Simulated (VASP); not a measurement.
Data:

```
MoTe2
1.0
    1.76000    -3.04841     0.00000
    1.76000     3.04841     0.00000
    0.00000     0.00000    13.96000
Te Mo
4 2
Cartesian
  1.76233   1.02388  12.29161
  1.77138  -1.01655   5.23577
  1.79786  -1.02845   1.71768
  1.73394   1.03079   8.65678
  1.72302   0.97203   3.54733
  1.77147  -0.98170  10.43083
```

The numbers are results of PBE GGA, VASP's PBE PAW potentials (set 64) (plane waves; VASP), not measurements. Run with 300 eV cut-off, 5×5×1 Γ-centred mesh, Gaussian smearing of 0.020 eV, potentials Te Mo_sv.

At this cut-off the stress carries a Pulay error, which pulls relaxed volumes low.

### Question
Predict the energy per atom (σ→0), pressure, largest force.

### Answer

| Property | Value |
|---|---|
| energy per atom (σ→0) | -5.960 eV/atom |
| pressure | 4.18 GPa |
| largest force | 0.07926 Ry/bohr |

Only differences to runs with the same potentials and settings are physical.

The structure is a typed MoTe2 crystal. The cell was not relaxed at this level, atoms are displaced from their ideal sites. The k-mesh is coarse (spacing up to 0.45 per Å, 2π included), so the numbers may not be converged in it.
